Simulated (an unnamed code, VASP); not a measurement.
# Cross-check of ZnS between VASP and the unnamed code, part 2 of 2

Aim: how closely do two programs agree when they are given the same cell, functional and k mesh? The cell is generated by rule, not measured, and may not be a known phase. Of the first pair: The structure shown is the start of the unnamed-code relaxation below; VASP solves that cell, so the two are compared at the walk's first step.

VASP 6.6.1 and the unnamed code.

So far: The starting structure; the unnamed code: relaxation, PBE; VASP: single point, PBE, start cell, pair 1.

## (3) VASP: single point, PBE, start cell, pair 1 (continued)

Level of this step: PBE; plane waves and PAW (Zn, S); invented cell (VASP).

Numbers of over 12 decimals in the logs are rounded to 6 here.

Parts of OUTCAR (step 3):

```text
ion  position               nearest neighbor table
   1  0.000  0.000  0.000-   4 2.28   6 2.45   6 2.45   6 2.45
   2  0.333  0.667  0.333-   5 2.28   4 2.45   4 2.45   4 2.45
   3  0.667  0.333  0.667-   6 2.28   5 2.45   5 2.45   5 2.45
   4  0.000  0.000  0.250-   1 2.28   2 2.45   2 2.45   2 2.45
   5  0.333  0.667  0.583-   2 2.28   3 2.45   3 2.45   3 2.45
   6  0.667  0.333  0.917-   3 2.28   1 2.45   1 2.45   1 2.45

  LATTYP: Found a hexagonal cell.
 ALAT       =     4.0310000000
 C/A-ratio  =     2.2663671546

 Subroutine GETGRP returns: Found  6 space group operations
 (whereof  6 operations were pure point group operations)

The static configuration has the point symmetry C_3v.

 Found     24 irreducible k-points:

   k-points           NKPTS =     24   k-points in BZ     NKDIM =     24   number of bands    NBANDS=     33

   dimension x,y,z NGX =    28 NGY =   28 NGZ =   60
   dimension x,y,z NGXF=    56 NGYF=   56 NGZF=  120

   ENCUT  =  400.0 eV  29.40 Ry    5.42 a.u.   6.57  6.57 14.90*2*pi/ulx,y,z

   NELECT =      54.0000    total number of electrons

 k-points in reciprocal lattice and weights: Automatic mesh
   0.00000000  0.00000000  0.00000000       0.007
   0.16666667 -0.00000000  0.00000000       0.042
   0.33333333 -0.00000000  0.00000000       0.042
   0.50000000 -0.00000000  0.00000000       0.021
   0.16666667  0.16666667  0.00000000       0.042
   0.33333333  0.16666667  0.00000000       0.083
   0.33333333  0.33333333  0.00000000       0.014
   0.00000000  0.00000000  0.25000000       0.014
   0.16666667 -0.00000000  0.25000000       0.042
[...]
0.33333333  0.16666667  0.50000000       0.083
   0.33333333  0.33333333  0.50000000       0.014

 average (electrostatic) potential at core
       1 -36.8320       2 -36.8320       3 -36.8320       4 -89.1284       5 -89.1284
       6 -89.1284

 E-fermi :   2.2851

 k-point     1 :       0.0000    0.0000    0.0000
  band No.  band energies     occupation
    ...
     23       0.5701      2.00000
     24       0.5701      2.00000
     25       1.3178      2.00000
     26       1.3178      2.00000
     27       1.4724      2.00000
     28       3.0978      0.00000
     29       4.2934      0.00000
     30       4.2934      0.00000
     31       7.4894      0.00000
     32       7.4894      0.00000
    ...

 k-point     2 :       0.1667   -0.0000    0.0000
  band No.  band energies     occupation
    ...
     23       0.0610      2.00000
     24       0.1040      2.00000
     25       0.6177      2.00000
     26       1.0434      2.00000
     27       1.2250      2.00000
     28       4.2983      0.00000
     29       5.1117      0.00000
     30       5.2262      0.00000
     31       7.2517      0.00000
     32       7.4167      0.00000
    ...

 k-point     3 :       0.3333   -0.0000    0.0000
  band No.  band energies     occupation
    ...
     23      -0.5237      2.00000
     24      -0.3380      2.00000
     25       0.3752      2.00000
     26       0.5536      2.00000
     27       0.5618      2.00000
     28       5.1049      0.00000
     29       5.2176      0.00000
     30       5.7825      0.00000
     31       6.1749      0.00000
     32       8.0106      0.00000
    ...

  Total       -4.8920207     -4.8920195      2.1874100      0.0000000     -0.0000000      0.0000000
  in kB      -60.9676734    -60.9676593     27.2609847      0.0000000     -0.0000000      0.0000000
  external PRESSURE =     -31.5581160 kB  Pullay stress =       0.0000000 kB

  energy-cutoff  :      400.00
  volume of cell :      128.56
      direct lattice vectors                 reciprocal lattice vectors
     4.031000000  0.000000000  0.000000000     0.248077400  0.143227570  0.000000000
    -2.015500000  3.490948000  0.000000000     0.000000000  0.286455141  0.000000000
     0.000000000  0.000000000  9.135726000     0.000000000  0.000000000  0.109460376

 POSITION                                       TOTAL-FORCE (eV/Angst)
 -----------------------------------------------------------------------------------
      0.00000      0.00000      0.00000        -0.000000      0.000000     -0.430408
     -0.00000      2.32730      3.04524         0.000000      0.000000     -0.430408
      2.01550      1.16365      6.09048         0.000000      0.000000     -0.430408
      0.00000      0.00000      2.28393        -0.000000     -0.000000      0.430408
     -0.00000      2.32730      5.32917        -0.000000     -0.000000      0.430408
      2.01550      1.16365      8.37441        -0.000000     -0.000000      0.430408
 -----------------------------------------------------------------------------------
    total drift:                               -0.000005      0.000016      0.000112

  FREE ENERGIE OF THE ION-ELECTRON SYSTEM (eV)
  ---------------------------------------------------
  free  energy   TOTEN  =       -20.2888346678 eV

  energy  without entropy=      -20.2888346678  energy(sigma->0) =      -20.28883467

 total charge
# of ion       s       p       d       tot
------------------------------------------
    1        0.503   0.414   9.793  10.710
    2        0.503   0.414   9.793  10.710
    3        0.503   0.414   9.793  10.710
    4        1.319   2.398   0.000   3.718
    5        1.319   2.398   0.000   3.718
    6        1.319   2.398   0.000   3.718
--------------------------------------------------
tot          5.468   8.438  29.378  43.284

[... 3 further parts left out ...]
```

The run ends at a pressure of -3.16 GPa, with forces up to 0.43 eV/Å.

## (4) Comparison

Known differences besides the potentials themselves: fixed occupations in the unnamed code, narrow Gaussian smearing in VASP; the cutoff is 420 eV in the unnamed code and 400 eV in VASP. Total energies have different zeros and are not compared.

Forces (eV/Å; atoms numbered as in POSCAR):

| atom | unnamed code x, y, z | VASP x, y, z |
| --- | --- | --- |
| Zn1 | 0.000, 0.000, -0.424 | 0.000, 0.000, -0.430 |
| Zn2 | 0.000, 0.000, -0.424 | 0.000, 0.000, -0.430 |
| Zn3 | 0.000, 0.000, -0.424 | 0.000, 0.000, -0.430 |
| S4 | 0.000, 0.000, 0.424 | 0.000, 0.000, 0.430 |
| S5 | 0.000, 0.000, 0.424 | 0.000, 0.000, 0.430 |
| S6 | 0.000, 0.000, 0.424 | 0.000, 0.000, 0.430 |

The forces differ by 3.6 meV/Å r.m.s., which is 1.4 % of the r.m.s. force of 0.248 eV/Å (both taken over all components).

## (5) the unnamed code: relaxation, PBE

This run makes the geometry at which the two programs are then compared. The cell compared in this pair holds 129.24 Å³, against 128.56 Å³ for the pair before.

The structure compared here is the end of the unnamed-code relaxation.

This is the run of step 2 again, met here at its other cell.

## (6) VASP: single point, PBE, cell relaxed in part, pair 2

The same cell, functional and mesh now go to VASP, with its own data sets.

INCAR reads:

```
SYSTEM = ZnS
PREC = Accurate
ENCUT = 500
EDIFF = 1E-06
NELM = 120
ISMEAR = 0
SIGMA = 0.01
LREAL = .FALSE.
ALGO = Normal
GGA = PE
NBANDS = 33
LORBIT = 11
LWAVE = .FALSE.
LCHARG = .FALSE.
ISIF = 2
LASPH = .TRUE.
GGA_COMPAT = .FALSE.
EFERMI = MIDGAP
KPAR = 2
```

POSCAR reads:

```
ZnS
1.0
    4.0310000000      0.0000000000      0.0000000000
   -2.0155000000      3.4909484027      0.0000000000
    0.0000000000      0.0000000000      9.1841788770
Zn S
3 3
Direct
    0.0000000000      0.0000000000      0.9965706359
    0.3333333333      0.6666666667      0.3299039692
    0.6666666667      0.3333333333      0.6632373025
    0.0000000000      0.0000000000      0.2534293641
    0.3333333333      0.6666666667      0.5867626975
    0.6666666667      0.3333333333      0.9200960308
```

KPOINTS reads:

```
Automatic mesh
0
Gamma
6 6 4
0 0 0
```

Potentials, in the order of the species: Zn and S (PBE family, release 64).

Started as:

```sh
mpirun -np 2 vasp_std
```

What it wrote:

```text
[... set-up lines as in an earlier step ...]
 entering main loop
       N       E                     dE             d eps       ncg     rms          rms(c)
DAV:   1     0.389195999778E+03    0.38920E+03   -0.25109E+04  1584   0.187E+03
DAV:   2     0.226218461857E+02   -0.36657E+03   -0.35758E+03  1681   0.397E+02
DAV:   3    -0.202894970135E+02   -0.42911E+02   -0.42356E+02  1882   0.133E+02
DAV:   4    -0.216374019081E+02   -0.13479E+01   -0.13445E+01  1850   0.239E+01
[...]
DAV:  13    -0.203374604503E+02   -0.26523E-05   -0.95706E-06  1839   0.231E-02    0.102E-02
DAV:  14    -0.203374629523E+02   -0.25021E-05   -0.35159E-06  1383   0.910E-03    0.466E-03
DAV:  15    -0.203374629489E+02    0.34097E-08   -0.27450E-07  1340   0.330E-03
   1 F= -.20337463E+02 E0= -.20337463E+02  d E =0.000000E+00
```

Parts of OUTCAR (step 6):

```text
  Total       -4.6329915     -4.6329915      0.0955058      0.0000000      0.0000000     -0.0000000
  in kB      -57.4348539    -57.4348539      1.1839786      0.0000000      0.0000000     -0.0000000
  external PRESSURE =     -37.8952431 kB  Pullay stress =       0.0000000 kB

 POSITION                                       TOTAL-FORCE (eV/Angst)
 -----------------------------------------------------------------------------------
      0.00000      0.00000      9.15268        -0.000000      0.000000     -0.003805
     -0.00000      2.32730      3.02990         0.000000      0.000000     -0.003805
      2.01550      1.16365      6.09129        -0.000000      0.000000     -0.003805
      0.00000      0.00000      2.32754         0.000000     -0.000000      0.003805
     -0.00000      2.32730      5.38893        -0.000000     -0.000000      0.003805
      2.01550      1.16365      8.45033         0.000000     -0.000000      0.003805
 -----------------------------------------------------------------------------------
    total drift:                               -0.000003     -0.000001      0.000243

  FREE ENERGIE OF THE ION-ELECTRON SYSTEM (eV)
  ---------------------------------------------------
  free  energy   TOTEN  =       -20.3374629489 eV

  energy  without entropy=      -20.3374629489  energy(sigma->0) =      -20.33746295

[... 1 part as in an earlier step ...]

[... 2 further parts left out ...]
[key lines of the parts left out:]
E-fermi :   2.2517
```

The run ends at a pressure of -3.79 GPa, with forces up to 0.0038 eV/Å.

## (7) Side by side

What differs besides the data sets and the points named for the pairs above, as far as they apply: the cutoff is 420 eV in the unnamed code and 500 eV in VASP; the unnamed code's pressure holds a Pulay correction, VASP's none. Total energies have different zeros and are not compared.

The two programs side by side:

```csv
quantity,unnamed code,VASP,difference
pressure (GPa),-3.89,-3.79,-0.10
gap on the k mesh (eV),1.520,1.520,0.000
```

The largest component of a force difference here is 4 meV/Å. A gap on the mesh is an upper bound, since the band edges may lie between its points.

## (8) Results

```
r.m.s. force difference (single point, PBE, start cell, pair 1)                   : 1.4 % of the r.m.s. force
difference in gap on the k mesh (single point, PBE, cell relaxed in part, pair 2) : -3.0e-4 eV
```

In words: The r.m.s. force difference is 1.4 % of the r.m.s. force (single point, PBE, start cell, pair 1), within the 3 % picked in this series as the mark of a large difference. How closely two codes agree says nothing of how well the functional describes the real material.

[Lines on the potential files, build, host, timing and source positions are cut from VASP's logs without a mark.]

[Logs are printed without paths, hosts, clocks, repeated set-up lines and the standing remarks that a program may print on its own settings, such as how far it seeks lower states.]

[Hosts, paths, dates, database ids (printed as entryN), source tags and the programs' standing remarks are cut or masked in the printed files.]

[VASP runs that did not converge can be left out without a line of their own.]
